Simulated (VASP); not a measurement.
# A VASP study of Mo (r2SCAN + rVV10): structure first, properties next, part 2 of 3

Aim: relax Mo with r2SCAN + rVV10, compute its properties on that cell and hold them against experiment. Left out of this account: 1 further run (core levels: core levels are not valid at this level). The start is a cell from a database of measured crystal structures.

VASP 6.6.1, plane waves and PAW; the level of theory is named at each step.

Still holding for the runs below: The k-mesh is coarse for a metal.

So far. Step 2 (Relaxing cell and atoms (r2SCAN + rVV10)): It ends with forces that vanish by symmetry and a pressure of 0.01 GPa. The volume lies -0.2 % from that of the database's start, which holds the thermal and zero-point expansion of its experiment. The relaxed cell has a = 3.145 Å (conventional setting).

### 3. Single point with fields (r2SCAN + rVV10)

Level of this step: r2SCAN with rVV10; plane waves and PAW (Mo_sv) (VASP).

A single point on the relaxed cell gives a clean self-consistent state, with density, ELF and potential written out.

INCAR reads:

```
SYSTEM = Mo
PREC = Accurate
ENCUT = 400
EDIFF = 1E-06
NELM = 100
ISMEAR = 1
SIGMA = 0.2
LREAL = .FALSE.
ALGO = Normal
METAGGA = R2SCAN
LUSE_VDW = .TRUE.
IVDW_NL = 2
BPARAM = 11.95
CPARAM = 0.0093
LASPH = .TRUE.
NBANDS = 13
LORBIT = 11
LWAVE = .FALSE.
LCHARG = .TRUE.
ISIF = 2
LELF = .TRUE.
LVHAR = .TRUE.
```

POSCAR reads:

```
Mo
1.0
   -1.5724553579      1.5724553579      1.5724553579
    1.5724553579     -1.5724553579      1.5724553579
    1.5724553579      1.5724553579     -1.5724553579
Mo
1
Direct
    0.0000000000      0.0000000000      0.0000000000
```

KPOINTS reads:

```
Automatic mesh
0
Gamma
10 10 10
0 0 0
```

The projector-augmented-wave data sets are Mo_sv (PBE family, release 64).

Run with:

```console
$ mpirun -np 2 vasp_std
```

Log:

```text
[banner, memory and clock lines left out]
running    2 mpi-ranks, on    1 nodes
 distrk:  each k-point on    2 cores,    1 groups
 distr:  one band on    1 cores,    2 groups

 POSCAR found type information on POSCAR Mo
 POSCAR found :  1 types and       1 ions
 [... a notice as in an earlier step ...]

 [... a notice as in an earlier step ...]

 LDA part: xc-table for (None), standard interpolation
|                                                                             |
|           W    W    AA    RRRRR   N    N  II  N    N   GGGG   !!!           |
|           W    W   A  A   R    R  NN   N  II  NN   N  G    G  !!!           |
|           W    W  A    A  R    R  N N  N  II  N N  N  G       !!!           |
|           W WW W  AAAAAA  RRRRR   N  N N  II  N  N N  G  GGG   !            |
|           WW  WW  A    A  R   R   N   NN  II  N   NN  G    G                |
|           W    W  A    A  R    R  N    N  II  N    N   GGGG   !!!           |
|                                                                             |
|     The number of bands has been changed from the values supplied in        |
|     The orbitals not found in the WAVECAR file will be initialized with     |
|     random numbers, which is usually adequate. For correlated               |
|     calculations, however, you should redo the groundstate calculation.     |
|     I found NBANDS = 13. Now, NBANDS = 14.                                  |
|                                                                             |

 POSCAR, INCAR and KPOINTS ok, starting setup
 FFT: planning ... GRIDC
 FFT: planning ... GRID_SOFT
 FFT: planning ... GRID
 WAVECAR not read
 entering main loop
       N       E                     dE             d eps       ncg     rms          rms(c)
Total rVV10 correction in eV:      0.2493757    14.0030733
DAV:   1     0.547594849127E+02    0.54759E+02   -0.70688E+03  1362   0.872E+02
DAV:   2    -0.313414486354E+02   -0.86101E+02   -0.82825E+02  1550   0.266E+02
DAV:   3    -0.321941150430E+02   -0.85267E+00   -0.85184E+00  1508   0.263E+01
DAV:   4    -0.321959611832E+02   -0.18461E-02   -0.18461E-02  1532   0.150E+00
DAV:   5    -0.321959714089E+02   -0.10226E-04   -0.10224E-04  1478   0.986E-02    0.186E+01
Total rVV10 correction in eV:      0.2305346    14.0030734
DAV:   6    -0.258214383624E+02    0.63745E+01   -0.25319E+00  1352   0.191E+01    0.230E+00
Total rVV10 correction in eV:      0.2251255    14.0030734
DAV:   7    -0.258242724793E+02   -0.28341E-02   -0.58092E-02  1502   0.266E+00    0.115E+00
Total rVV10 correction in eV:      0.2213249    14.0030734
DAV:   8    -0.258339933065E+02   -0.97208E-02   -0.24707E-02  1364   0.165E+00    0.626E-01
Total rVV10 correction in eV:      0.2220965    14.0030734
DAV:   9    -0.258339432077E+02    0.50099E-04   -0.29615E-03  1340   0.643E-01    0.596E-02
Total rVV10 correction in eV:      0.2219532    14.0030734
DAV:  10    -0.258340918017E+02   -0.14859E-03   -0.25864E-04  1436   0.182E-01    0.649E-02
Total rVV10 correction in eV:      0.2221675    14.0030734
DAV:  11    -0.258340551874E+02    0.36614E-04   -0.35869E-05  1352   0.700E-02    0.790E-03
Total rVV10 correction in eV:      0.2221662    14.0030734
DAV:  12    -0.258340556675E+02   -0.48009E-06   -0.24824E-07   886   0.513E-03
Total rVV10 correction in eV:      0.2221626    14.0030734
Total rVV10 correction in eV:      0.2221626    14.0030734
   1 F= -.25834056E+02 E0= -.25833250E+02  d E =-.241784E-02
```

It took 11 s on 2 MPI ranks of AMD EPYC 9R45, shared host; peak memory 0.22 GiB; 22 s of CPU time.

Parts of OUTCAR (step 3):

```text
  LATTYP: Found a body centered cubic cell.
 ALAT       =     3.1449107158

The static configuration has the point symmetry O_h .

 Found     47 irreducible k-points:

   k-points           NKPTS =     47   k-points in BZ     NKDIM =     47   number of bands    NBANDS=     14

   NELECT =      14.0000    total number of electrons

 E-fermi :  12.7553

 k-point     1 :       0.0000    0.0000    0.0000
  band No.  band energies     occupation
    ...
      4     -23.0278      2.00000
      5       4.9277      2.00000
      6      11.2041      2.00000
      7      11.2041      2.00000
      8      11.2041      2.00000
      9      14.5529     -0.00000
     10      14.5529     -0.00000
     11      28.1143      0.00000
     12      28.1143      0.00000
     13      28.1143      0.00000
    ...

 k-point     2 :       0.1000    0.0000    0.0000
  band No.  band energies     occupation
    ...
      4     -23.0283      2.00000
      5       5.3857      2.00000
      6      10.9457      2.00000
      7      11.1463      2.00000
      8      11.6393      2.00000
      9      14.2052     -0.00000
     10      14.5599     -0.00000
     11      28.4297      0.00000
     12      28.8931      0.00000
     13      28.9523      0.00000
    ...

  Total       -0.0003641     -0.0003641     -0.0003641      0.0000000     -0.0000000      0.0000000
  in kB       -0.0375102     -0.0375102     -0.0375102      0.0000000     -0.0000000      0.0000000
  external PRESSURE =      -0.0375102 kB  Pullay stress =       0.0000000 kB

 POSITION                                       TOTAL-FORCE (eV/Angst)
 -----------------------------------------------------------------------------------
      0.00000      0.00000      0.00000        -0.000000     -0.000000      0.000000
 -----------------------------------------------------------------------------------
    total drift:                                0.000000     -0.000000      0.000000

  FREE ENERGIE OF THE ION-ELECTRON SYSTEM (eV)
  ---------------------------------------------------
  free  energy   TOTEN  =       -25.8340556675 eV

  energy  without entropy=      -25.8316378282  energy(sigma->0) =      -25.83324972

[... 6 parts as in an earlier step ...]

[... 6 further parts left out ...]
```

This step gave:

```
SCF cycles : 12
bands      : 14
pressure   : -0.003751 GPa
```

Valence electrons inside each PAW sphere by angular momentum. Sphere charges, by row:

```
atom  s (e)  p (e)  d (e)  tot (e)
 Mo1  2.377  6.213  3.893    12.48
```

ELF in the ac plane of the conventional cell at fractional y = 0.000, with atoms of Mo within 0.2 Å of it. It is the smooth field of the valence electrons, not physical close to the nuclei.

Ten even steps from '0' (0.17) to '9' (0.70), each cell a mean:
```
68972023103897
99951134202799
77531245421367
22112455532112
00134444444210
22455443455432
33455443455543
01234444444321
00013455542100
65421355422345
99841145312699
79962023203898
37972013103895
```
Columns run along a (3.1 Å), rows up along c (3.1 Å), edges of the conventional cell, whose origin can differ from the input's. Atoms in or near the plane, at fractional coordinates: Mo at (0.00, 0.00).

Valence density in the ac plane of the conventional cell at fractional y = 0.000, with atoms of Mo within 0.2 Å of it. It is the smooth field of the valence electrons, not physical close to the nuclei.

Ten even steps from '0' (0.3 e/Å³) to '9' (7.4 e/Å³), each cell a mean:
```
98520000001379
76410000000246
32100000000012
00000000000000
00000000000000
00000000000000
00000000000000
00000000000000
00000000000000
21100000000012
54210000000135
98520000000368
99620000001379
```
Columns run along a (3.1 Å), rows up along c (3.1 Å), edges of the conventional cell, whose origin can differ from the input's. Atoms in or near the plane, at fractional coordinates: Mo at (0.00, 0.00).

Electrostatic potential energy in the ac plane of the conventional cell at fractional y = 0.000, with atoms of Mo within 0.2 Å of it. With pseudopotentials it is smooth inside the atoms' cores, unlike the true potential.

Values in eV, 13 rows by 14 columns, each cell a mean:
```
-66 -65 -56 -41 -22  -5  -1   0  -1  -9 -28 -46 -60 -65
-61 -58 -48 -33 -15  -3   0   1  -1  -6 -20 -38 -52 -59
-45 -42 -31 -18  -6  -1   0   1   0  -2  -9 -22 -35 -43
-25 -22 -14  -6  -2   0   1   1   1  -1  -3  -8 -17 -23
 -5  -4  -2  -1   0   1   1   1   1   0   0  -1  -3  -5
 -1   0   0   1   1   1   1   0   1   1   1   1   0  -1
  0   0   1   1   1   1   0   0   1   1   1   1   0   0
 -3  -2  -1   0   0   1   1   1   1   1   0  -1  -2  -3
-16 -14  -8  -3  -1   0   1   1   1   0  -1  -4 -10 -15
-39 -36 -26 -14  -4  -1   1   1   0  -2  -6 -17 -30 -37
-56 -52 -42 -28 -11  -2   0   1   0  -4 -16 -32 -46 -54
-66 -63 -54 -40 -20  -4  -1   0  -1  -8 -26 -44 -58 -64
-67 -66 -59 -44 -24  -6  -1   0  -1 -10 -30 -49 -62 -66
```
Columns run along a (3.1 Å; values clipped at the 3rd and 97th percentile), rows up along c (3.1 Å), edges of the conventional cell, whose origin can differ from the input's. Atoms in or near the plane, at fractional coordinates: Mo at (0.00, 0.00).

In this run the pressure is 0.00 GPa, small enough to go on.

### 4. Bands along the symmetry lines (r2SCAN + rVV10)

The mesh alone shows little of the dispersion and can miss band extrema, so KPOINTS_OPT adds a path through the symmetry points after the self-consistent cycle.

Changes to INCAR since step 3:

```diff
@@ -15,8 +15,6 @@
 LASPH = .TRUE.
-NBANDS = 13
+NBANDS = 18
 LORBIT = 11
 LWAVE = .FALSE.
-LCHARG = .TRUE.
-ISIF = 2
-LELF = .TRUE.
-LVHAR = .TRUE.
+LCHARG = .FALSE.
+KPAR = 2
```

POSCAR is that of step 3.

KPOINTS is that of step 3.

KPOINTS_OPT reads:

```
Line mode
16
Line-mode
Reciprocal
  0.00000000   0.00000000   0.00000000 GAMMA
  0.50000000  -0.50000000   0.50000000 H

  0.50000000  -0.50000000   0.50000000 H
  0.00000000   0.00000000   0.50000000 N

  0.00000000   0.00000000   0.50000000 N
  0.00000000   0.00000000   0.00000000 GAMMA

  0.00000000   0.00000000   0.00000000 GAMMA
  0.25000000   0.25000000   0.25000000 P

  0.25000000   0.25000000   0.25000000 P
  0.50000000  -0.50000000   0.50000000 H

  0.25000000   0.25000000   0.25000000 P
  0.00000000   0.00000000   0.50000000 N
```

Run with:

```console
$ mpirun -np 2 vasp_std
```

Log:

```text
[banner, memory and clock lines left out]
running    2 mpi-ranks, on    1 nodes
 distrk:  each k-point on    1 cores,    2 groups
 distr:  one band on    1 cores,    1 groups

 POSCAR found type information on POSCAR Mo
 POSCAR found :  1 types and       1 ions
 [... a notice as in an earlier step ...]

 [... a notice as in an earlier step ...]

 LDA part: xc-table for (None), standard interpolation
 POSCAR, INCAR and KPOINTS ok, starting setup
 FFT: planning ... GRIDC
 FFT: planning ... GRID_SOFT
 FFT: planning ... GRID
 WAVECAR not read
 entering main loop
       N       E                     dE             d eps       ncg     rms          rms(c)
Total rVV10 correction in eV:      0.2493757    14.0030733
Total rVV10 correction in eV:      0.2493757    14.0030733
DAV:   1     0.676143560747E+02    0.67614E+02   -0.64128E+03  1700   0.678E+02
DAV:   2    -0.309468837158E+02   -0.98561E+02   -0.94367E+02  1926   0.233E+02
DAV:   3    -0.321934413328E+02   -0.12466E+01   -0.12421E+01  1926   0.264E+01
DAV:   4    -0.321959614099E+02   -0.25201E-02   -0.25200E-02  1876   0.136E+00
DAV:   5    -0.321959714400E+02   -0.10030E-04   -0.10029E-04  1902   0.787E-02    0.186E+01
Total rVV10 correction in eV:      0.2305346    14.0030734
Total rVV10 correction in eV:      0.2305346    14.0030734
DAV:   6    -0.258212716239E+02    0.63747E+01   -0.19569E+00  1740   0.148E+01    0.230E+00
Total rVV10 correction in eV:      0.2251381    14.0030734
Total rVV10 correction in eV:      0.2251381    14.0030734
DAV:   7    -0.258243895472E+02   -0.31179E-02   -0.44249E-02  1894   0.211E+00    0.116E+00
Total rVV10 correction in eV:      0.2212793    14.0030734
Total rVV10 correction in eV:      0.2212793    14.0030734
DAV:   8    -0.258340939285E+02   -0.97044E-02   -0.20676E-02  1830   0.131E+00    0.634E-01
Total rVV10 correction in eV:      0.2221076    14.0030734
Total rVV10 correction in eV:      0.2221076    14.0030734
DAV:   9    -0.258339310654E+02    0.16286E-03   -0.24252E-03  1754   0.516E-01    0.632E-02
Total rVV10 correction in eV:      0.2219332    14.0030734
Total rVV10 correction in eV:      0.2219332    14.0030734
DAV:  10    -0.258340983312E+02   -0.16727E-03   -0.22700E-04  1928   0.150E-01    0.707E-02
Total rVV10 correction in eV:      0.2221663    14.0030734
Total rVV10 correction in eV:      0.2221663    14.0030734
DAV:  11    -0.258340552900E+02    0.43041E-04   -0.29041E-05  1770   0.602E-02    0.813E-03
Total rVV10 correction in eV:      0.2221661    14.0030734
Total rVV10 correction in eV:      0.2221661    14.0030734
DAV:  12    -0.258340556750E+02   -0.38502E-06   -0.33468E-07  1364   0.468E-03
Total rVV10 correction in eV:      0.2221625    14.0030734
Total rVV10 correction in eV:      0.2221625    14.0030734
Total rVV10 correction in eV:      0.2221620    14.0030734
Total rVV10 correction in eV:      0.2221620    14.0030734
   1 F= -.25834056E+02 E0= -.25833250E+02  d E =-.241788E-02
 Start KPOINTS_OPT (optional k-point list driver)
k-point batch [1-47\96]
       N       E                     dE             ncg
DAV:   1    -0.388976800874E+04   -0.24371E+05     1756
DAV:   2    -0.859235212421E+04   -0.47026E+04     1920
DAV:   3    -0.864884769338E+04   -0.56496E+02     1934
DAV:   4    -0.864897401854E+04   -0.12633E+00     1868
DAV:   5    -0.864897458328E+04   -0.56473E-03     1918
DAV:   6    -0.864897458773E+04   -0.44512E-05     1810
DAV:   7    -0.864897458780E+04   -0.77374E-07     1484
[...]
k-point batch [95-96\96]
       N       E                     dE             ncg
DAV:   1     0.250291903756E+05   -0.11905E+04       88
DAV:   2     0.248658988940E+05   -0.16329E+03       82
DAV:   3     0.248643784420E+05   -0.15205E+01       78
DAV:   4     0.248643749633E+05   -0.34787E-02       80
DAV:   5     0.248643749472E+05   -0.16058E-04       82
DAV:   6     0.248643749471E+05   -0.10712E-06       72
```

The job ended after 24 s (2 MPI ranks; peak memory 0.27 GiB).

From OUTCAR (step 4):

```text
The static configuration has the point symmetry O_h .

 Found     47 irreducible k-points:

   k-points           NKPTS =     47   k-points in BZ     NKDIM =     47   number of bands    NBANDS=     18

   NELECT =      14.0000    total number of electrons

 E-fermi :  12.7553

 k-point     3 :       0.2000    0.0000    0.0000
  band No.  band energies     occupation
    ...
      3     -23.1985      2.00000
      4     -23.0312      2.00000
      5       6.5020      2.00000
      6      10.3321      2.00000
      7      10.9318      2.00000
      8      12.8823      0.12994
      9      13.8787     -0.00000
     10      14.6292     -0.00000
     11      28.5985      0.00000
     12      29.9621      0.00000
    ...

 k-point     5 :       0.4000    0.0000    0.0000
  band No.  band energies     occupation
    ...
      2     -24.4241      2.00000
      3     -23.4666      2.00000
      4     -23.0390      2.00000
      5       7.1500      2.00000
      6       9.1938      2.00000
      7      13.0280     -0.06604
      8      14.5329     -0.00000
      9      15.1048     -0.00000
     10      16.6671     -0.00000
     11      25.7659      0.00000
    ...

  Total       -0.0003903     -0.0003903     -0.0003903      0.0000000      0.0000000      0.0000000
  in kB       -0.0402067     -0.0402067     -0.0402067      0.0000000      0.0000000      0.0000000
  external PRESSURE =      -0.0402067 kB  Pullay stress =       0.0000000 kB

 POSITION                                       TOTAL-FORCE (eV/Angst)
 -----------------------------------------------------------------------------------
      0.00000      0.00000      0.00000         0.000000     -0.000000     -0.000000
 -----------------------------------------------------------------------------------
    total drift:                                0.000000     -0.000000      0.000000

  FREE ENERGIE OF THE ION-ELECTRON SYSTEM (eV)
  ---------------------------------------------------
  free  energy   TOTEN  =       -25.8340556750 eV

  energy  without entropy=      -25.8316377937  energy(sigma->0) =      -25.83324971

[... 13 parts as in an earlier step ...]
```

Spin-orbit coupling is off here; it would split degenerate levels.

This step gave:

| Property | Result |
| --- | --- |
| bands | 18 |
| pressure | -0.004021 GPa |

Electronic bands along the path, in eV, zero at the Fermi level; # counts the bands kept:

```
          point     #1     #2     #3     #4    #5     #6
              Γ  -7.83  -1.55  -1.55  -1.55  1.80   1.80
0.53 of the way  -3.98  -3.23  -0.58  -0.58  1.08   3.85
              H  -5.83  -5.83   4.07   4.07  4.07   9.38
0.47 of the way  -4.76  -3.88  -0.60   0.38  4.41   8.06
              N  -5.76  -3.73   1.46   1.78  2.49   4.86
0.47 of the way  -5.61  -2.88  -1.70   1.24  1.31   1.99
              Γ  -7.83  -1.55  -1.55  -1.55  1.80   1.80
0.47 of the way  -4.90  -2.95  -2.95   1.73  1.73   2.67
              P  -2.94  -2.94  -2.94   2.63  2.63  10.19
0.53 of the way  -3.63  -3.63  -2.81   2.39  2.39  10.92
              H  -5.83  -5.83   4.07   4.07  4.07   9.38
      jump to P  -2.94  -2.94  -2.94   2.63  2.63  10.19
0.47 of the way  -4.35  -3.69  -1.00   2.20  2.56   8.17
              N  -5.76  -3.73   1.46   1.78  2.49   4.86
```

The electronic bands as a text plot (rows in eV, shown from -7.8 to 1.5 only):

```
    1.3 | *      *          **  ** **                           *
    1.0 |      *        *     *   *
    0.6 |  *  *            *             *                     *
    0.2 |    *          *** *  *  *                     *
   -0.2 |   *   *                  *                          *
   -0.6 |      *                        *
   -1.0 |  ** *                 *   *                  *
   -1.4 |*****           * *         ***                     *
   -1.8 |    *                   ****  **             *     *
   -2.2 |                 *        *
   -2.6 |     *           *       *      **  ***  **       *
   -3.0 |                  *     *             ***  *      *
   -3.3 |      *         *  *   *          ****  *   *      *
   -3.7 |       *            ***            *                ****
   -4.1 |      **                          *      *** *      *
   -4.5 |     *  *      **                             *
   -4.9 |    *   **     * *                             *     *
   -5.3 |         **  **   *    *                              *
   -5.7 |          ****     **** *        *              **     *
   -6.1 |                         *      *
   -6.5 |   *                      *
   -6.9 |  *
   -7.2 | *                         *   *
   -7.6 |*                           ***
         Γ           H       N        Γ         P        H|P    N
```

There is no gap at this level.

[end of part 2 of 3]

[Lines on the potential files, build, host, timing and source positions are cut from VASP's logs without a mark.]

[Logs are printed without paths, hosts, clocks, repeated set-up lines and the standing remarks that a program may print on its own settings, such as how far it seeks lower states.]

[Hosts, paths, dates, database ids (printed as entryN), source tags and the programs' standing remarks are cut or masked in the printed files.]

[A measured line is paired with the nearest computed mode of its activity, which favours agreement.]

[In band tables of VASP the shares of atoms and orbitals are scaled to a sum of 1 inside the atoms' spheres.]
